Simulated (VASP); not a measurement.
All values below come from PBE GGA, VASP's PBE PAW potentials (set 64) (plane waves; VASP).

Input for VASP

**KPOINTS**
```
K-points
0
Gamma
 9 9 5
```

**POSCAR**
```
Te
1
    1.9883929938    -3.4439955213    -0.0000000000
    1.9883929938     3.4439955213     0.0000000000
    0.0000000000     0.0000000000     6.0877006475
Te
3
Direct
  0.9999999998   0.3057794406   0.6666670000
  0.6942205597   0.6942205597   0.0000000000
  0.3057794406   0.9999999998   0.3333330000
```

**INCAR**
```
SYSTEM = Te
PREC = Accurate
ENCUT = 500
EDIFF = 1E-6
NELM = 100
ALGO = Normal
LREAL = .FALSE.
LASPH = .TRUE.
ISMEAR = 1
SIGMA = 0.1
GGA = PE
LMAXMIX = 4
LWAVE = .FALSE.
LCHARG = .FALSE.
IBRION = 2
ISIF = 3
NSW = 40
EDIFFG = -0.02
PSTRESS = 100
```

POTCAR, in this order: Te (PBE.64 set). Program: vasp_std.

Unless said otherwise, spin-orbit coupling is left out, though it shifts the bands of the heavy elements here.

Q: What does the run give for the energy per atom (σ→0), volume per atom, band gap (on the k-mesh)?

A: 
The energy per atom (σ→0) is -2.951 eV/atom (without the PV term, which F and E0 in OSZICAR include) and the band gap (on the k-mesh) is none (metal, semimetal or under 0.01 eV). The volume per atom is 27.49 Å^3/atom.

File OSZICAR:
```
...
  11 F= -.37042796E+01 E0= -.37044225E+01  d E =-.266251E-03
       N       E                     dE             d eps       ncg     rms          rms(c)
DAV:   1    -0.885297179144E+01   -0.17716E-01   -0.20133E-02  1300   0.787E-01    0.110E-01
DAV:   2    -0.885276162646E+01    0.21016E-03   -0.79220E-04  1435   0.183E-01    0.692E-02
DAV:   3    -0.885263744517E+01    0.12418E-03   -0.12552E-04  1375   0.614E-02    0.357E-02
DAV:   4    -0.885261035846E+01    0.27087E-04   -0.51205E-05  1390   0.362E-02    0.689E-02
DAV:   5    -0.885261106577E+01   -0.70731E-06   -0.19581E-06  1103   0.980E-03
  12 F= -.37044976E+01 E0= -.37046757E+01  d E =-.484262E-03
```

The crystal is Te in its trigonal structure of ambient pressure, which real tellurium has left for other phases at 10 GPa. This run relaxes it under an external pressure of 10 GPa. Symmetry was kept, so distortions that lower it aren't found.
